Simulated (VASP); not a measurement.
# BaLu with r2SCAN: from relaxation to properties

What structure does BaLu take at this level, and what are its properties? The steps: rough relaxation of the start cell, relaxing cell and atoms (r2SCAN), second relaxation, density, ELF and potential (r2SCAN), bands along the symmetry lines (r2SCAN), total and projected DOS (r2SCAN), bands along the symmetry lines (r2SCAN + SOC) and elastic tensor by finite strains (r2SCAN). The cell is invented: it takes the structure of a Materials Project entry for SbPb (space group 225 there), with all of its atoms replaced by other elements, volume scaled by an estimate. It may not be a known or stable phase.

Main program and level: VASP 6.6.1; r2SCAN, 4f electrons in the core; plane waves and PAW (Lu_3, Ba_sv), in the first sound run; inputs show where later runs differ.

**1. Starting point**

Before any relaxation, the start is as follows. Symmetry: Fm-3m, No. 225, cubic system. The conventional cell has a = 6.026 Å, b = 6.026 Å, c = 6.026 Å, α = 90.00°, β = 90.00°, γ = 90.00°. Nearest to Lu lie 6 Ba at 3.01 Å. Nearest to Ba lie 6 Lu at 3.01 Å. It derives from SbPb. it takes the structure of a Materials Project entry for SbPb (space group 225 there), with all of its atoms replaced by other elements, volume scaled by an estimate. Farther neighbours are not listed.

**2. Rough relaxation of the start cell**

The start is only an estimate, so a cheap relaxation brings it near a minimum before any careful run. r2SCAN adds the kinetic-energy density, costs more than a GGA and is run with LASPH.

File INCAR:

```
SYSTEM = BaLu
PREC = Normal
ENCUT = 400
EDIFF = 1E-05
NELM = 60
ISMEAR = 0
SIGMA = 0.05
LREAL = .FALSE.
ALGO = Normal
METAGGA = R2SCAN
LASPH = .TRUE.
NBANDS = 15
LORBIT = 11
LWAVE = .FALSE.
LCHARG = .FALSE.
IBRION = 2
NSW = 40
ISIF = 3
EDIFFG = -0.04
```

File POSCAR:

```
BaLu
1.0
    0.0000000000      3.0131920000      3.0131920000
    3.0131920000      0.0000000000      3.0131920000
    3.0131920000      3.0131920000      0.0000000000
Lu Ba
1 1
Direct
    0.5000000000      0.5000000000      0.5000000000
    0.0000000000      0.0000000000      0.0000000000
```

File KPOINTS:

```
Automatic mesh
0
Gamma
5 5 5
0 0 0
```

PAW data sets: Lu_3 and Ba_sv (PBE family, release 64).

Launch:

```console
mpirun -np 1 vasp_std
```

Log:

```text
[banner, memory and clock lines left out]
running    1 mpi-ranks, on    1 nodes
 distrk:  each k-point on    1 cores,    1 groups
 distr:  one band on    1 cores,    1 groups

 POSCAR found type information on POSCAR LuBa
 POSCAR found :  2 types and       2 ions
|                                                                             |
|               ----> ADVICE to this user running VASP <----                  |
|                                                                             |
|     You enforced a specific xc type in the INCAR file but a different       |
|     [... a line on the potential file left out ...]
|     I HOPE YOU KNOW WHAT YOU ARE DOING!                                     |
|                                                                             |

 LDA part: xc-table for (None), standard interpolation
 POSCAR, INCAR and KPOINTS ok, starting setup
 FFT: planning ... GRIDC
 FFT: planning ... GRID_SOFT
 FFT: planning ... GRID
 WAVECAR not read
 entering main loop
       N       E                     dE             d eps       ncg     rms          rms(c)
DAV:   1     0.290452892010E+02    0.29045E+02   -0.78145E+03   450   0.114E+03
DAV:   2    -0.615689386211E+02   -0.90614E+02   -0.87275E+02   536   0.472E+02
DAV:   3    -0.650586046690E+02   -0.34897E+01   -0.33795E+01   496   0.676E+01
DAV:   4    -0.651309463879E+02   -0.72342E-01   -0.72301E-01   404   0.603E+00
DAV:   5    -0.651353347838E+02   -0.43884E-02   -0.43880E-02   464   0.131E+00    0.186E+01
DAV:   6    -0.611778557156E+02    0.39575E+01   -0.15812E+00   500   0.173E+01    0.820E+00
DAV:   7    -0.611709898533E+02    0.68659E-02   -0.16155E-01   506   0.708E+00    0.216E+00
DAV:   8    -0.611732134112E+02   -0.22236E-02   -0.19402E-02   526   0.186E+00    0.402E-01
DAV:   9    -0.611736713725E+02   -0.45796E-03   -0.18939E-03   471   0.478E-01    0.899E-02
DAV:  10    -0.611738151120E+02   -0.14374E-03   -0.23254E-04   484   0.166E-01    0.400E-02
DAV:  11    -0.611738182751E+02   -0.31631E-05   -0.22970E-05   350   0.857E-02
   1 F= -.61173818E+02 E0= -.61171305E+02  d E =-.611738E+02
 curvature:   0.00 expect dE= 0.000E+00 dE for cont linesearch  0.000E+00
 trial: gam= 0.00000 g(F)=  0.178E-60 g(S)=  0.283E+01 ort = 0.000E+00 (trialstep = 0.100E+01)
 search vector abs. value=  0.283E+01
 bond charge predicted
       N       E                     dE             d eps       ncg     rms          rms(c)
DAV:   1    -0.744752178158E+02   -0.13301E+02   -0.37366E+02   449   0.264E+02    0.201E+01
DAV:   2    -0.661697970023E+02    0.83054E+01   -0.62077E+01   569   0.133E+02    0.911E+00
DAV:   3    -0.625012320207E+02    0.36686E+01   -0.16661E+01   515   0.212E+01    0.373E+00
DAV:   4    -0.625011158146E+02    0.11621E-03   -0.33648E+00   548   0.125E+01    0.161E+00
DAV:   5    -0.625766549973E+02   -0.75539E-01   -0.14260E-01   410   0.245E+00    0.112E+00
DAV:   6    -0.626318098091E+02   -0.55155E-01   -0.86959E-02   536   0.360E+00    0.441E-01
DAV:   7    -0.626322864209E+02   -0.47661E-03   -0.11061E-02   509   0.101E+00    0.136E-01
DAV:   8    -0.626325438363E+02   -0.25742E-03   -0.24168E-03   513   0.373E-01    0.884E-02
DAV:   9    -0.626325185914E+02    0.25245E-04   -0.58742E-04   508   0.231E-01    0.216E-02
DAV:  10    -0.626325344146E+02   -0.15823E-04   -0.63711E-05   466   0.885E-02    0.420E-03
DAV:  11    -0.626325366214E+02   -0.22069E-05   -0.59031E-06   222   0.192E-02
   2 F= -.62632537E+02 E0= -.62630144E+02  d E =-.145872E+01
[...]
3 F= -.62666023E+02 E0= -.62662603E+02  d E =-.149220E+01
 curvature:  -0.36 expect dE=-0.371E-03 dE for cont linesearch -0.371E-03
 ZBRENT: extrapolating
 opt :   1.2621  next Energy=   -62.667157 (dE=-0.149E+01)
 bond charge predicted
       N       E                     dE             d eps       ncg     rms          rms(c)
DAV:   1    -0.626839611532E+02   -0.17939E-01   -0.59801E-01   356   0.116E+01    0.712E-01
DAV:   2    -0.626720470114E+02    0.11914E-01   -0.39499E-02   417   0.212E+00    0.372E-01
DAV:   3    -0.626670213346E+02    0.50257E-02   -0.18232E-02   478   0.148E+00    0.171E-01
DAV:   4    -0.626671773017E+02   -0.15597E-03   -0.10493E-03   446   0.192E-01    0.799E-02
DAV:   5    -0.626672343298E+02   -0.57028E-04   -0.26432E-04   534   0.118E-01    0.187E-02
DAV:   6    -0.626672367529E+02   -0.24231E-05   -0.16424E-05   405   0.427E-02
   4 F= -.62667237E+02 E0= -.62664258E+02  d E =-.149342E+01
 curvature:  -1.09 expect dE=-0.726E-04 dE for cont linesearch -0.726E-04
 trial: gam=-0.00483 g(F)=  0.114E-59 g(S)=  0.667E-04 ort = 0.137E-01 (trialstep = 0.105E+01)
 search vector abs. value=  0.167E-08
 reached required accuracy - stopping structural energy minimisation
```

Wall time 30 s (1 MPI rank of Intel Xeon 6975P-C (Granite Rapids), shared host); peak memory 0.14 GiB.

The logs omit lines about the potential files and the build; timing stands in the text.

Parts of OUTCAR (step 2):

```text
ion  position               nearest neighbor table
   1  0.500  0.500  0.500-   2 3.01   2 3.01   2 3.01   2 3.01   2 3.01   2 3.01
   2  0.000  0.000  0.000-   1 3.01   1 3.01   1 3.01   1 3.01   1 3.01   1 3.01

  LATTYP: Found a face centered cubic cell.
 ALAT       =     6.0263840000

 Subroutine GETGRP returns: Found 48 space group operations
 (whereof 48 operations were pure point group operations)

The static configuration has the point symmetry O_h .

 Found     10 irreducible k-points:

   k-points           NKPTS =     10   k-points in BZ     NKDIM =     10   number of bands    NBANDS=     15

   dimension x,y,z NGX =    24 NGY =   24 NGZ =   24
   dimension x,y,z NGXF=    48 NGYF=   48 NGZF=   48

   ENCUT  =  400.0 eV  29.40 Ry    5.42 a.u.   6.95  6.95  6.95*2*pi/ulx,y,z

   NELECT =      19.0000    total number of electrons

 k-points in reciprocal lattice and weights: Automatic mesh
   0.00000000  0.00000000  0.00000000       0.008
   0.20000000  0.00000000  0.00000000       0.064
   0.40000000  0.00000000  0.00000000       0.064
   0.20000000  0.20000000  0.00000000       0.048
   0.40000000  0.20000000  0.00000000       0.192
  -0.40000000  0.20000000  0.00000000       0.192
  -0.20000000  0.20000000  0.00000000       0.096
   0.40000000  0.40000000  0.00000000       0.048
  -0.40000000  0.40000000  0.00000000       0.096
  -0.40000000  0.40000000  0.20000000       0.192

 average (electrostatic) potential at core
       1 -40.2347       2 -43.5791

 E-fermi :   1.9834

 k-point     1 :       0.0000    0.0000    0.0000
  band No.  band energies     occupation
    ...
      9       1.6743      2.00000
     10       1.6744      2.00000
     11       1.6744      2.00000
     12       1.9142      1.94996
     13       1.9142      1.94995
     14       7.3492      0.00000
     15       7.3492      0.00000

 k-point     2 :       0.2000    0.0000    0.0000
  band No.  band energies     occupation
    ...
      5     -12.1186      2.00000
      6     -12.0600      2.00000
      7     -12.0600      2.00000
      8      -1.6902      2.00000
      9       1.5198      2.00000
     10       2.0151      0.37024
     11       2.0152      0.36965
     12       2.2165      0.00000
     13       2.2165      0.00000
     14       5.4302      0.00000
    ...

 k-point     3 :       0.4000    0.0000    0.0000
  band No.  band energies     occupation
    ...
      5     -12.2348      2.00000
      6     -12.0863      2.00000
      7     -12.0863      2.00000
      8      -0.2956      2.00000
      9       1.0867      2.00000
     10       2.8374      0.00000
     11       2.8374      0.00000
     12       2.9926      0.00000
     13       2.9927      0.00000
     14       3.5711      0.00000
    ...

  Total        0.0303547      0.0303547      0.0303547     -0.0000000     -0.0000000     -0.0000000
  in kB        0.5267307      0.5267307      0.5267307     -0.0000000     -0.0000000     -0.0000000
  external PRESSURE =       0.5267307 kB  Pullay stress =       0.0000000 kB

  energy-cutoff  :      400.00
  volume of cell :       92.33
      direct lattice vectors                 reciprocal lattice vectors
    -0.000000000  3.587339530  3.587339530    -0.139379057  0.139379057  0.139379057
     3.587339530 -0.000000000  3.587339530     0.139379057 -0.139379057  0.139379057
     3.587339530  3.587339530  0.000000000     0.139379057  0.139379057 -0.139379057

 POSITION                                       TOTAL-FORCE (eV/Angst)
 -----------------------------------------------------------------------------------
      3.58734      3.58734      3.58734         0.000000      0.000000      0.000000
      7.17468      7.17468      7.17468        -0.000000     -0.000000     -0.000000
 -----------------------------------------------------------------------------------
    total drift:                                0.000000     -0.000000     -0.000000

  FREE ENERGIE OF THE ION-ELECTRON SYSTEM (eV)
  ---------------------------------------------------
  free  energy   TOTEN  =       -62.6672367529 eV

  energy  without entropy=      -62.6612784903  energy(sigma->0) =      -62.66425762

 reached required accuracy - stopping structural energy minimisation

 total charge
# of ion       s       p       d       tot
------------------------------------------
    1        0.617   6.203   0.638   7.458
    2        2.038   5.561   0.428   8.027
--------------------------------------------------
tot          2.656  11.764   1.066  15.485

[... 3 further parts left out ...]
```

CONTCAR:

```
BaLu
   1.00000000000000
    -0.0000000000000000    3.5873395299527173    3.5873395299527173
     3.5873395299527173   -0.0000000000000000    3.5873395299527173
     3.5873395299527173    3.5873395299527173    0.0000000000000000
  Lu              Ba
     1     1
Direct
     0.5000000000000000    0.5000000000000000    0.5000000000000000
     1.0000000000000000    1.0000000000000000    1.0000000000000000
```

The data set Lu_3 holds the 4f electrons frozen in the core, so no f bands or f moments appear. This run has no spin polarisation. Its electron count is odd, so without a moment it is a metal by construction. The k-mesh is coarse for a metal. Harder data sets than Ba_sv exist (the GW ones), and pressures, volumes and forces can shift noticeably with them. This relaxation is a rough one on cheap settings, only to bring the start near its minimum. The PAW data sets were made with PBE, which is usual practice but a small mismatch for other functionals. After so large a change of volume the plane waves of the start cell no longer fit, so the final stress carries a basis-set error. The run keeps the 48 symmetry operations of its start, so it cannot find a distortion of lower symmetry.

Relaxation path:

```
step  energy less that of the first step (eV)  largest force (eV/Å)  pressure (GPa)  volume (Å³)
   1                                   0.0000                0.0000           18.33        54.72
   2                                  -1.4587                0.0000            1.45        83.43
   3                                  -1.4922                0.0000            0.21        90.87
   4                                  -1.4934                0.0000            0.05        92.33
```

```
     cell as run  before  after   change
           a (Å)   4.261  5.073  +19.1 %
           b (Å)   4.261  5.073  +19.1 %
           c (Å)   4.261  5.073  +19.1 %
volume (Å³/atom)   27.36  46.17  +68.7 %
```

Final coordinates:

```xyz
2
Lattice="0.0000 3.5873 3.5873 3.5873 0.0000 3.5873 3.5873 3.5873 0.0000" Properties=species:S:1:pos:R:3 pbc="T T T"
Lu    3.5873    3.5873    3.5873
Ba    0.0000    0.0000    0.0000
```

Numbers from this step:

```
electrons                       : 19
bands                           : 15
irreducible k-points            : 10
symmetry operations             : 48
free energy (TOTEN)             : -62.6672 eV
energy at zero smearing         : -62.6643 eV
Fermi energy                    : 1.983 eV
pressure                        : 0.05267 GPa
metallic                        : yes
SCF cycles over all ionic steps : 35
```

It ends with forces that vanish by symmetry and a pressure of 0.05 GPa.

(Continued in part 2 of 4.)

[Lines on the potential files, build, host, timing and source positions are cut from VASP's logs without a mark.]

[Logs are printed without paths, hosts, clocks, repeated set-up lines and the standing remarks that a program may print on its own settings, such as how far it seeks lower states.]

[Hosts, paths, dates, database ids (printed as entryN), source tags and the programs' standing remarks are cut or masked in the printed files.]

[A measured line is paired with the nearest computed mode of its activity, which favours agreement.]

[In band tables of VASP the shares of atoms and orbitals are scaled to a sum of 1 inside the atoms' spheres.]
